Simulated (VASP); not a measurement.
# A VASP study of MnS (r2SCAN): structure first, properties next

Wanted: the relaxed cell of MnS and its properties. The steps: magnetic order: ferromagnetic, magnetic order: antiferromagnetic, q = (0, 0, 1/2), magnetic order: antiferromagnetic, q = (1/2, 1/2, 0), the orders side by side, full relaxation (r2SCAN), second relaxation, density, ELF and potential (r2SCAN), band structure (r2SCAN), total and projected DOS (r2SCAN), independent-particle dielectric function (r2SCAN), optical spectrum (r2SCAN) and ionic relaxation at fixed cell (r2SCAN), changed input. The start is a cell from a database of measured crystal structures.

Method: r2SCAN, spin-polarised from a ferromagnetic start (one magnetic atom a cell); plane waves and PAW (Mn_pv, S), in the first sound run; inputs show where later runs differ, in VASP 6.6.1.

The database entry behind the starting cell differs from later determinations by our own check (an axis about 0.2 % short against later determinations), so it need not match the best structure at ambient conditions.

## Step 1: The structure

It takes space group Fm-3m (No. 225, cubic). The conventional cell has a = 5.209 Å, b = 5.209 Å, c = 5.209 Å, α = 90.00°, β = 90.00°, γ = 90.00°. Nearest to Mn lie 6 S at 2.60 Å. Nearest to S lie 6 Mn at 2.60 Å. Farther neighbours and most contacts between anions are not listed.

Coordinates:

```cif
data_structure
_symmetry_space_group_name_H-M 'P 1'
_symmetry_Int_Tables_number 1
_cell_length_a 3.6833
_cell_length_b 3.6833
_cell_length_c 3.6833
_cell_angle_alpha 60.000
_cell_angle_beta 60.000
_cell_angle_gamma 60.000
_cell_volume 35.33
loop_
_atom_site_label
_atom_site_type_symbol
_atom_site_fract_x
_atom_site_fract_y
_atom_site_fract_z
_atom_site_occupancy
Mn1 Mn 0.00000 0.00000 0.00000 1
S2 S 0.50000 0.50000 0.50000 1
```

## Step 2: Magnetic order: ferromagnetic

The properties of a magnet depend on its order, so a few collinear patterns are compared first on the cell as listed, beginning with all moments parallel. r2SCAN adds the kinetic-energy density, costs more than a GGA and is run with LASPH.

INCAR reads:

```
SYSTEM = MnS
PREC = Accurate
ENCUT = 400
EDIFF = 1E-06
NELM = 100
ISMEAR = 0
SIGMA = 0.05
LREAL = .FALSE.
ALGO = Normal
METAGGA = R2SCAN
LASPH = .TRUE.
NBANDS = 19
ISPIN = 2
MAGMOM = 4 0
LMAXMIX = 4
LORBIT = 11
LWAVE = .FALSE.
LCHARG = .FALSE.
KPAR = 4
ISIF = 2
```

POSCAR reads:

```
MnS
1.0
    0.0000000000      2.6045000000      2.6045000000
    2.6045000000      0.0000000000      2.6045000000
    2.6045000000      2.6045000000      0.0000000000
Mn S
1 1
Direct
    0.0000000000      0.0000000000      0.0000000000
    0.5000000000      0.5000000000      0.5000000000
```

KPOINTS reads:

```
Automatic mesh
0
Gamma
7 7 7
0 0 0
```

Potentials, in the order of the species: Mn_pv and S (PBE family, release 64).

Started as:

```console
$ mpirun -np 4 vasp_std
```

The log of the run:

```text
[banner, memory and clock lines left out]
running    4 mpi-ranks, on    1 nodes
 distrk:  each k-point on    1 cores,    4 groups
 distr:  one band on    1 cores,    1 groups

 POSCAR found type information on POSCAR MnS
 POSCAR found :  2 types and       2 ions
|                                                                             |
|               ----> ADVICE to this user running VASP <----                  |
|                                                                             |
|     You enforced a specific xc type in the INCAR file but a different       |
|     [... a line on the potential file left out ...]
|     I HOPE YOU KNOW WHAT YOU ARE DOING!                                     |
|                                                                             |

 LDA part: xc-table for (None), standard interpolation
 POSCAR, INCAR and KPOINTS ok, starting setup
 FFT: planning ... GRIDC
 FFT: planning ... GRID_SOFT
 FFT: planning ... GRID
 WAVECAR not read
 entering main loop
       N       E                     dE             d eps       ncg     rms          rms(c)
DAV:   1     0.120754493807E+03    0.12075E+03   -0.93294E+03  1528   0.878E+02
DAV:   2    -0.224195913367E+02   -0.14317E+03   -0.13511E+03  1603   0.267E+02
DAV:   3    -0.290528887738E+02   -0.66333E+01   -0.65754E+01  1790   0.648E+01
DAV:   4    -0.291302842215E+02   -0.77395E-01   -0.77358E-01  1697   0.715E+00
DAV:   5    -0.291315855471E+02   -0.13013E-02   -0.13013E-02  1677   0.958E-01    0.120E+01
DAV:   6    -0.247535804413E+02    0.43780E+01   -0.10083E+01  1652   0.364E+01    0.148E+01
DAV:   7    -0.248806575961E+02   -0.12708E+00   -0.83249E-01  1610   0.849E+00    0.830E+00
DAV:   8    -0.248723686603E+02    0.82889E-02   -0.11702E-01  1661   0.416E+00    0.464E+00
DAV:   9    -0.248763019361E+02   -0.39333E-02   -0.66987E-02  1647   0.269E+00    0.836E-01
DAV:  10    -0.248754818682E+02    0.82007E-03   -0.15553E-02  1633   0.143E+00    0.281E-01
DAV:  11    -0.248758219159E+02   -0.34005E-03   -0.91773E-04  1676   0.259E-01    0.159E-01
DAV:  12    -0.248758612837E+02   -0.39368E-04   -0.92177E-05  1735   0.119E-01    0.757E-02
DAV:  13    -0.248758849687E+02   -0.23685E-04   -0.15681E-05  1780   0.380E-02    0.508E-02
DAV:  14    -0.248759002843E+02   -0.15316E-04   -0.71662E-06  1594   0.269E-02    0.167E-02
DAV:  15    -0.248759045832E+02   -0.42989E-05   -0.25583E-06  1662   0.128E-02    0.691E-03
DAV:  16    -0.248759057533E+02   -0.11701E-05   -0.43830E-07   820   0.461E-03    0.150E-03
DAV:  17    -0.248759054828E+02    0.27050E-06   -0.30350E-08   793   0.167E-03
   1 F= -.24875905E+02 E0= -.24875423E+02  d E =-.965883E-03  mag=     4.9652
```

The job ended after 26 s (4 MPI ranks of AMD EPYC 7R43, shared host; peak memory 0.49 GiB; 1.7 min of CPU time).

Lines that name or quote the potential files are left out of all logs, and their timing lines are given in words.

OUTCAR, selected parts (step 2):

```text
ion  position               nearest neighbor table
   1  0.000  0.000  0.000-   2 2.60   2 2.60   2 2.60   2 2.60   2 2.60   2 2.60
   2  0.500  0.500  0.500-   1 2.60   1 2.60   1 2.60   1 2.60   1 2.60   1 2.60

  LATTYP: Found a face centered cubic cell.
 ALAT       =     5.2090000000

 Subroutine GETGRP returns: Found 48 space group operations
 (whereof 48 operations were pure point group operations)

The static configuration has the point symmetry O_h .

 Found     20 irreducible k-points:

   k-points           NKPTS =     20   k-points in BZ     NKDIM =     20   number of bands    NBANDS=     19

   dimension x,y,z NGX =    24 NGY =   24 NGZ =   24
   dimension x,y,z NGXF=    48 NGYF=   48 NGZF=   48

   ENCUT  =  400.0 eV  29.40 Ry    5.42 a.u.   6.01  6.01  6.01*2*pi/ulx,y,z

   NELECT =      19.0000    total number of electrons

 k-points in reciprocal lattice and weights: Automatic mesh
   0.00000000  0.00000000  0.00000000       0.003
   0.14285714  0.00000000  0.00000000       0.023
   0.28571429  0.00000000  0.00000000       0.023
   0.42857143  0.00000000  0.00000000       0.023
   0.14285714  0.14285714  0.00000000       0.017
   0.28571429  0.14285714  0.00000000       0.070
   0.42857143  0.14285714  0.00000000       0.070
  -0.42857143  0.14285714  0.00000000       0.070
  -0.28571429  0.14285714  0.00000000       0.070
[...]
-0.42857143  0.42857143  0.14285714       0.070
  -0.28571429  0.42857143  0.14285714       0.070

 average (electrostatic) potential at core
       1 -73.8785       2 -87.9431

 E-fermi :   6.6190

 spin component 1
 k-point     1 :       0.0000    0.0000    0.0000
  band No.  band energies     occupation
    ...
      8       2.6699      1.00000
      9       2.6699      1.00000
     10       4.5896      1.00000
     11       4.5896      1.00000
     12       4.5896      1.00000
     13       8.7426      0.00000
     14      15.4661      0.00000
     15      15.4661      0.00000
     16      15.4661      0.00000
     17      17.7434      0.00000
    ...

 k-point     2 :       0.1429    0.0000    0.0000
  band No.  band energies     occupation
    ...
      8       2.6880      1.00000
      9       2.6881      1.00000
     10       3.7920      1.00000
     11       5.1042      1.00000
     12       5.1042      1.00000
     13       9.8516      0.00000
     14      14.2083      0.00000
     15      15.2464      0.00000
     16      15.2464      0.00000
     17      16.9858      0.00000
    ...

 k-point     3 :       0.2857    0.0000    0.0000
  band No.  band energies     occupation
    ...
      8       2.8783      1.00000
      9       2.8783      1.00000
     10       3.4433      1.00000
     11       5.9628      1.00000
     12       5.9628      1.00000
     13      10.4903      0.00000
     14      13.6615      0.00000
     15      13.6616      0.00000
     16      14.1547      0.00000
     17      17.6619      0.00000
    ...

 k-point     4 :       0.4286    0.0000    0.0000
  band No.  band energies     occupation
    ...
      8       3.0400      1.00000
      9       3.0400      1.00000
     10       3.4908      1.00000
     11       6.5802      0.86376
     12       6.5803      0.86358
     13       9.8859      0.00000
     14      12.4631      0.00000
     15      12.4631      0.00000
     16      15.3940      0.00000
     17      19.0304      0.00000
    ...

 k-point     5 :       0.1429    0.1429    0.0000
  band No.  band energies     occupation
    ...
      8       2.5102      1.00000
      9       2.7125      1.00000
     10       4.5361      1.00000
     11       4.5361      1.00000
     12       4.6158      1.00000
     13      10.3738      0.00000
     14      14.1176      0.00000
     15      14.4856      0.00000
     16      15.4357      0.00000
     17      15.4357      0.00000
    ...

 k-point     6 :       0.2857    0.1429    0.0000
  band No.  band energies     occupation
    ...
      8       2.6810      1.00000
      9       2.8980      1.00000
     10       3.6710      1.00000
     11       4.8665      1.00000
     12       5.5558      1.00000
     13      11.2562      0.00000
     14      12.6303      0.00000
     15      13.6569      0.00000
     16      15.0290      0.00000
     17      16.4582      0.00000
    ...

  Total       -0.0299179     -0.0299179     -0.0299179      0.0000000      0.0000000     -0.0000000
  in kB       -1.3565566     -1.3565566     -1.3565566      0.0000000      0.0000000     -0.0000000
  external PRESSURE =      -1.3565566 kB  Pullay stress =       0.0000000 kB

  energy-cutoff  :      400.00
  volume of cell :       35.33
      direct lattice vectors                 reciprocal lattice vectors
     0.000000000  2.604500000  2.604500000    -0.191975427  0.191975427  0.191975427
     2.604500000  0.000000000  2.604500000     0.191975427 -0.191975427  0.191975427
     2.604500000  2.604500000  0.000000000     0.191975427  0.191975427 -0.191975427

 POSITION                                       TOTAL-FORCE (eV/Angst)
 -----------------------------------------------------------------------------------
      0.00000      0.00000      0.00000        -0.000000      0.000000     -0.000000
      2.60450      2.60450      2.60450         0.000000     -0.000000      0.000000
 -----------------------------------------------------------------------------------
    total drift:                                0.000000     -0.000000     -0.000000

  FREE ENERGIE OF THE ION-ELECTRON SYSTEM (eV)
  ---------------------------------------------------
  free  energy   TOTEN  =       -24.8759054828 eV

  energy  without entropy=      -24.8749395996  energy(sigma->0) =      -24.87542254

 total charge
# of ion       s       p       d       tot
------------------------------------------
    1        0.219   6.161   4.898  11.279
    2        1.310   2.476   0.000   3.786
--------------------------------------------------
tot          1.529   8.637   4.898  15.065

 magnetization (x)
# of ion       s       p       d       tot
------------------------------------------
    1        0.050   0.037   4.401   4.489
    2        0.029   0.105   0.000   0.135
--------------------------------------------------
tot          0.080   0.143   4.401   4.623

[... 6 further parts left out ...]
```

The k-mesh is coarse for a metal. The PAW data sets were made with PBE, which is usual practice but a small mismatch for other functionals.

Numbers from this step:

| Item | Value |
| --- | --- |
| SCF cycles | 17 |
| electrons | 19 |
| bands | 19 |
| irreducible k-points | 20 |
| symmetry operations | 48 |
| free energy (TOTEN) | -24.88 eV |
| energy at zero smearing | -24.88 eV |
| Fermi energy | 6.619 eV |
| pressure | -0.1357 GPa |
| moment of the cell, from the last line of the log | 4.965 μB |
| metallic | yes |

Spin moment in the PAW sphere by atom:

```tsv
atom	spin moment in the PAW sphere (μB)
Mn1	4.49
S2	0.14
```

The run ends ferromagnetic with a largest moment of 4.49 μB, and the mesh shows no gap.

## Step 3: Magnetic order: antiferromagnetic, q = (0, 0, 1/2)

This step: r2SCAN, spin-polarised from an antiferromagnetic start; plane waves and PAW (Mn_pv, S) (VASP 6.6.1).

System of this step: MnS. Symmetry: Fm-3m, No. 225, cubic system. The conventional cell has a = 5.209 Å, b = 5.209 Å, c = 5.209 Å, α = 90.00°, β = 90.00°, γ = 90.00°. Nearest to Mn lie 6 S at 2.60 Å. S has 6 Mn at 2.60 Å nearest. Farther neighbours and most contacts between anions are not listed.

Next, a pattern with opposite moments, which needs a doubled cell; q is given in the reciprocal vectors of the primitive cell.

Changes to INCAR since step 2:

```diff
@@ -11,5 +11,5 @@
 LASPH = .TRUE.
-NBANDS = 19
+NBANDS = 27
 ISPIN = 2
-MAGMOM = 4 0
+MAGMOM = 4 -4 0 0
 LMAXMIX = 4
```

POSCAR reads:

```
MnS
1.0
    0.0000000000      2.6045000000      2.6045000000
    2.6045000000      0.0000000000      2.6045000000
    5.2090000000      5.2090000000      0.0000000000
Mn S
2 2
Direct
    0.0000000000      0.0000000000      0.0000000000
    0.0000000000      0.0000000000      0.5000000000
    0.5000000000      0.5000000000      0.2500000000
    0.5000000000      0.5000000000      0.7500000000
```

KPOINTS is that of step 2.

Started as:

```console
$ mpirun -np 4 vasp_std
```

The log of the run:

```text
[banner, memory and clock lines left out]
running    4 mpi-ranks, on    1 nodes
 distrk:  each k-point on    1 cores,    4 groups
 distr:  one band on    1 cores,    1 groups

 POSCAR found type information on POSCAR MnS
 POSCAR found :  2 types and       4 ions
 [... a notice as in an earlier step ...]

 LDA part: xc-table for (None), standard interpolation
 POSCAR, INCAR and KPOINTS ok, starting setup
 FFT: planning ... GRIDC
 FFT: planning ... GRID_SOFT
 FFT: planning ... GRID
 WAVECAR not read
 entering main loop
       N       E                     dE             d eps       ncg     rms          rms(c)
DAV:   1     0.311146609422E+03    0.31115E+03   -0.18916E+04  5312   0.130E+03
DAV:   2    -0.325876616917E+02   -0.34373E+03   -0.33270E+03  4823   0.388E+02
DAV:   3    -0.577760423011E+02   -0.25188E+02   -0.24719E+02  5712   0.109E+02
DAV:   4    -0.584551181948E+02   -0.67908E+00   -0.67694E+00  5467   0.178E+01
DAV:   5    -0.584678167046E+02   -0.12699E-01   -0.12695E-01  5699   0.275E+00    0.161E+01
DAV:   6    -0.497590207521E+02    0.87088E+01   -0.28306E+01  5402   0.525E+01    0.190E+01
DAV:   7    -0.500070514120E+02   -0.24803E+00   -0.22535E+00  4962   0.131E+01    0.112E+01
DAV:   8    -0.499639672477E+02    0.43084E-01   -0.34366E-01  5834   0.730E+00    0.644E+00
DAV:   9    -0.499763291171E+02   -0.12362E-01   -0.14118E-01  5227   0.360E+00    0.997E-01
DAV:  10    -0.499750353929E+02    0.12937E-02   -0.35091E-02  5415   0.209E+00    0.330E-01
DAV:  11    -0.499758870243E+02   -0.85163E-03   -0.39535E-03  5729   0.422E-01    0.127E-01
DAV:  12    -0.499761660590E+02   -0.27903E-03   -0.43980E-04  5114   0.160E-01    0.663E-02
DAV:  13    -0.499763662144E+02   -0.20016E-03   -0.13383E-04  5186   0.646E-02    0.625E-02
DAV:  14    -0.499763567534E+02    0.94611E-05   -0.48120E-06  5557   0.161E-02    0.432E-02
DAV:  15    -0.499763676650E+02   -0.10912E-04   -0.17480E-05  5070   0.292E-02    0.207E-02
DAV:  16    -0.499763882114E+02   -0.20546E-04   -0.35171E-06  5023   0.124E-02    0.229E-03
DAV:  17    -0.499763806846E+02    0.75268E-05   -0.17280E-07  2640   0.299E-03    0.841E-04
DAV:  18    -0.499763804499E+02    0.23464E-06   -0.17641E-08  2610   0.904E-04
   1 F= -.49976380E+02 E0= -.49976380E+02  d E =-.486918E-21  mag=     0.0000
```

It took 2.3 min on 4 MPI ranks; peak memory 0.85 GiB; 9.1 min of CPU time.

Parts of OUTCAR (step 3):

```text
  LATTYP: Found a trigonal (rhomboedric) cell.
 ALAT       =     6.3796960351
 COS(alpha) =     0.8333333333

 Subroutine GETGRP returns: Found 12 space group operations
 (whereof 12 operations were pure point group operations)

The static configuration has the point symmetry D_3d.

 Found     44 irreducible k-points:

   k-points           NKPTS =     44   k-points in BZ     NKDIM =     44   number of bands    NBANDS=     27

   dimension x,y,z NGX =    24 NGY =   24 NGZ =   48
   dimension x,y,z NGXF=    48 NGYF=   48 NGZF=   96

   ENCUT  =  400.0 eV  29.40 Ry    5.42 a.u.   6.01  6.01 12.01*2*pi/ulx,y,z

   NELECT =      38.0000    total number of electrons

 E-fermi :   6.1740

 spin component 1
 k-point     1 :       0.0000    0.0000    0.0000
  band No.  band energies     occupation
    ...
     15       4.7178      1.00000
     16       4.7178      1.00000
     17       4.7246      1.00000
     18       4.8199      1.00000
     19       4.8199      1.00000
     20       8.3014      0.00000
     21       8.3016      0.00000
     22       8.3790      0.00000
     23       9.4367      0.00000
     24       9.5797      0.00000
    ...

 k-point     2 :       0.1429    0.0000    0.0000
  band No.  band energies     occupation
    ...
     15       3.6271      1.00000
     16       3.9897      1.00000
     17       4.1111      1.00000
     18       5.3549      1.00000
     19       5.3958      1.00000
     20       8.1693      0.00000
     21       8.4562      0.00000
     22       8.5071      0.00000
     23       9.1207      0.00000
     24       9.1731      0.00000
    ...

 k-point     3 :       0.2857    0.0000    0.0000
  band No.  band energies     occupation
    ...
     15       3.1080      1.00000
     16       3.5426      1.00000
     17       3.7246      1.00000
     18       5.3632      1.00000
     19       5.5252      1.00000
     20       7.9023      0.00000
     21       8.6591      0.00000
     22       8.7402      0.00000
     23       9.1658      0.00000
     24       9.3168      0.00000
    ...

 k-point     4 :       0.4286    0.0000    0.0000
  band No.  band energies     occupation
    ...
     15       3.0900      1.00000
     16       3.3934      1.00000
     17       3.4514      1.00000
     18       5.0759      1.00000
     19       5.4507      1.00000
     20       7.7061      0.00000
     21       8.6515      0.00000
     22       8.9367      0.00000
     23       9.0091      0.00000
     24       9.6929      0.00000
    ...

  Total       -1.0560120     -1.0560120     -1.0560120     -0.0735235      0.0735235      0.0735235
  in kB      -23.9412236    -23.9412236    -23.9412236     -1.6668778      1.6668778      1.6668778
  external PRESSURE =     -23.9412236 kB  Pullay stress =       0.0000000 kB

  energy-cutoff  :      400.00
  volume of cell :       70.67
      direct lattice vectors                 reciprocal lattice vectors
     0.000000000  2.604500000  2.604500000    -0.191975427  0.191975427  0.191975427
     2.604500000  0.000000000  2.604500000     0.191975427 -0.191975427  0.191975427
     5.209000000  5.209000000  0.000000000     0.095987714  0.095987714 -0.095987714

 POSITION                                       TOTAL-FORCE (eV/Angst)
 -----------------------------------------------------------------------------------
      0.00000      0.00000      0.00000         0.000000      0.000000      0.000000
      2.60450      2.60450      0.00000         0.000000      0.000000     -0.000000
      2.60450      2.60450      2.60450         0.000000      0.000000     -0.000000
      5.20900      5.20900      2.60450        -0.000000     -0.000000      0.000000
 -----------------------------------------------------------------------------------
    total drift:                                0.000000      0.000000     -0.000000

  FREE ENERGIE OF THE ION-ELECTRON SYSTEM (eV)
  ---------------------------------------------------
  free  energy   TOTEN  =       -49.9763804499 eV

  energy  without entropy=      -49.9763804499  energy(sigma->0) =      -49.97638045

 total charge
# of ion       s       p       d       tot
------------------------------------------
    1        0.214   6.155   4.923  11.293
    2        0.214   6.155   4.923  11.293
    3        1.311   2.466   0.000   3.777
    4        1.311   2.466   0.000   3.777
--------------------------------------------------
tot          3.050  17.243   9.847  30.140

 magnetization (x)
# of ion       s       p       d       tot
------------------------------------------
    1        0.018   0.015   4.333   4.366
    2       -0.018  -0.015  -4.333  -4.366
    3        0.000   0.000   0.000   0.000
    4        0.000   0.000   0.000   0.000
--------------------------------------------------
tot          0.000   0.000   0.000   0.000

[... 6 further parts left out ...]
```

The gap is read on the k-mesh alone, so it is an upper bound where the band edges lie off the mesh. At this level the cell is under a tension of 2.4 GPa, so at these settings it is away from equilibrium.

This step gave:

```yaml
scf_cycles: 18
electrons: 38
bands: 27
irreducible_k_points: 44
symmetry_operations: 12
free_energy_toten: -49.98 eV
fermi_energy: 6.174 eV
pressure: -2.394 GPa
metallic: no
valence_top_at_k: 0, 0, 0.4286
conduction_bottom_at_k: 0.4286, 0.4286, 0
least_direct_gap_at_k: 0.4286, 0, 0
gap_on_the_k_mesh: 1.834 eV
least_direct_gap_on_the_k_mesh: 2.255 eV
```

Spin moment in the PAW sphere by atom:

```tsv
atom	spin moment in the PAW sphere (μB)
Mn1	4.37
Mn2	-4.37
S3	0.00
S4	0.00
```

The energy lies -56.4 meV an atom from the first pattern. The run ends antiferromagnetic with a largest moment of 4.37 μB, and the mesh shows a gap of 1.83 eV.

(Continued in part 2 of 5.)

[Lines on the potential files, build, host, timing and source positions are cut from VASP's logs without a mark.]

[Logs are printed without paths, hosts, clocks, repeated set-up lines and the standing remarks that a program may print on its own settings, such as how far it seeks lower states.]

[Hosts, paths, dates, database ids (printed as entryN), source tags and the programs' standing remarks are cut or masked in the printed files.]

[A measured line is paired with the nearest computed mode of its activity, which favours agreement.]

[In band tables of VASP the shares of atoms and orbitals are scaled to a sum of 1 inside the atoms' spheres.]
